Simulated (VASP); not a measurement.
Method: PBE GGA, VASP's PBE PAW potentials (set 64) (plane waves; VASP 6.6.1).

The input files of a VASP run:

### KPOINTS
```
Automatic mesh
0
Gamma
8 8 8
0 0 0
```

**POSCAR**
```
ZrS2
1
    3.7334620000     0.0000000000     0.0000000000
   -1.8667310000     3.2332730000     0.0000000000
    0.0000000000     0.0000000000     6.1099480000
Zr S
1 2
Direct
  0.0000000000   0.0000000000   0.0000000000
  0.6666670000   0.3333330000   0.7620900000
  0.3333330000   0.6666670000   0.2379100000
```

INCAR:
```
NELM  =  100
LCHARG  =  .FALSE.
EDIFF  =  1E-6
ISMEAR  =  -1   ! Fermi-Dirac
LASPH  =  .TRUE.   ! aspherical one-centre terms
ISIF  =  2
LREAL  =  .FALSE.   ! projection in real space or not
SIGMA  =  0.2
LWAVE  =  .FALSE.
LMAXMIX  =  4
GGA  =  PE   ! PBE
ENCUT  =  150
PREC  =  Accurate
SYSTEM  =  ZrS2
ALGO  =  Normal   ! blocked Davidson
```

POTCAR, in this order: Zr_sv S (PBE.64 set). Program: vasp_std.

What VASP printed:

**OSZICAR**
```
       N       E                     dE             d eps       ncg     rms          rms(c)
DAV:   1     0.424718798059E+02    0.42472E+02   -0.66147E+03  2736   0.547E+02
DAV:   2    -0.214523896310E+02   -0.63924E+02   -0.62604E+02  2880   0.156E+02
DAV:   3    -0.232105501653E+02   -0.17582E+01   -0.17567E+01  3056   0.251E+01
DAV:   4    -0.232271645804E+02   -0.16614E-01   -0.16613E-01  2912   0.232E+00
DAV:   5    -0.232277142832E+02   -0.54970E-03   -0.54970E-03  3256   0.279E-01    0.336E+01
DAV:   6    -0.206878131937E+02    0.25399E+01   -0.91540E+00  2464   0.166E+01    0.212E+01
DAV:   7    -0.205467830409E+02    0.14103E+00   -0.11281E+00  2848   0.712E+00    0.453E+00
DAV:   8    -0.205540286640E+02   -0.72456E-02   -0.77002E-02  2632   0.150E+00    0.132E+00
DAV:   9    -0.205534196475E+02    0.60902E-03   -0.63817E-03  2872   0.430E-01    0.693E-01
DAV:  10    -0.205535716867E+02   -0.15204E-03   -0.35995E-03  2600   0.376E-01    0.152E-01
DAV:  11    -0.205535946937E+02   -0.23007E-04   -0.55557E-04  2792   0.115E-01    0.902E-02
DAV:  12    -0.205536028906E+02   -0.81969E-05   -0.57262E-05  2728   0.414E-02    0.296E-02
DAV:  13    -0.205536057370E+02   -0.28464E-05   -0.11496E-05  2736   0.199E-02    0.617E-03
DAV:  14    -0.205536058029E+02   -0.65912E-07   -0.84551E-07  1744   0.487E-03
   1 F= -.20553606E+02 E0= -.20538765E+02  d E =-.296813E-01
```

**OUTCAR**
```
------------------------ aborting loop because EDIFF is reached ----------------------------------------
  FORCE on cell =-STRESS in cart. coord.  units (eV):
  Direction    XX          YY          ZZ          XY          YZ          ZX
  --------------------------------------------------------------------------------------
  Total      -28.1844492    -28.1844503    -27.5310732      0.0000000      0.0000000      0.0000000
  in kB     -612.2495979   -612.2496221   -598.0563401      0.0000000      0.0000000      0.0000000
  external PRESSURE =    -607.5185200 kB  Pullay stress =       0.0000000 kB
  volume of cell :       73.76
      direct lattice vectors                 reciprocal lattice vectors
     3.733462000  0.000000000  0.000000000     0.267847912  0.154642061  0.000000000
    -1.866731000  3.233273000  0.000000000     0.000000000  0.309284122  0.000000000
     0.000000000  0.000000000  6.109948000     0.000000000  0.000000000  0.163667514
 POSITION                                       TOTAL-FORCE (eV/Angst)
 -----------------------------------------------------------------------------------
      0.00000      0.00000      0.00000         0.000000      0.000000      0.000000
      1.86673      1.07776      4.65633        -0.000000      0.000000      0.747132
     -0.00000      2.15552      1.45362         0.000000     -0.000000     -0.747132
 -----------------------------------------------------------------------------------
    total drift:                               -0.000000     -0.000000      0.000000
  FREE ENERGIE OF THE ION-ELECTRON SYSTEM (eV)
  ---------------------------------------------------
  free  energy   TOTEN  =       -20.5536058029 eV

  energy  without entropy=      -20.5239244724  energy(sigma->0) =      -20.53876514
```
(Selected blocks of OUTCAR.)

File OUTCAR:
```
 val. band max:        3.9217464646   @ k =   0.1250  -0.0000   0.0000

 cond. band min:       4.9670820100   @ k =   0.5000  -0.0000   0.5000


 Fermi energy:         4.4140670859

 k-point     1 :       0.0000    0.0000    0.0000
  band No.  band energies     occupation
      1     -46.1902      2.00000
      2     -23.4426      2.00000
      3     -23.4426      2.00000
      4     -23.3963      2.00000
      5      -8.6439      2.00000
      6      -7.4413      2.00000
      7      -0.1028      2.00000
      8       1.2425      2.00000
      9       1.2425      2.00000
     10       3.7723      1.92232
     11       3.7723      1.92231
     12       3.8801      1.87046
     13       5.4623      0.01053
     14       5.4623      0.01053
     15       6.3820      0.00011
     16       8.6724      0.00000

 k-point     2 :       0.1250   -0.0000    0.0000
  band No.  band energies     occupation
      1     -46.1820      2.00000
      2     -23.3734      2.00000
      3     -23.3628      2.00000
      4     -23.3550      2.00000
      5      -8.5009      2.00000
      6      -7.4697      2.00000
      7       0.1049      2.00000
      8       1.1055      2.00000
      9       1.3469      2.00000
     10       2.9442      1.99871
     11       3.4176      1.98638
     12       3.9217      1.84281
     13       5.6127      0.00498
     14       5.9728      0.00082
     15       6.5443      0.00005
     16       8.3407      0.00000

 k-point     3 :       0.2500   -0.0000    0.0000
  band No.  band energies     occupation
      1     -46.1703      2.00000
      2     -23.3165      2.00000
      3     -23.3030      2.00000
      4     -23.2792      2.00000
      5      -8.1658      2.00000
      6      -7.5391      2.00000
      7       0.5747      2.00000
      8       0.9745      2.00000
      9       1.5374      2.00000
     10       1.6311      2.00000
     11       2.9444      1.99871
     12       3.5689      1.97119
     13       5.4217      0.01289
...
```

At this cut-off the stress carries a Pulay error, which pulls relaxed volumes low.

The structure comes from a computed database's ZrS2 entry; how it stands against other phases isn't given here. The cell was not relaxed at this level. The run is one of a series of settings (ENCUT = 150, ISMEAR = -1, SIGMA = 0.2, KPOINTS 8×8×8 Γ-centred mesh against the base run), some of them coarse on purpose.
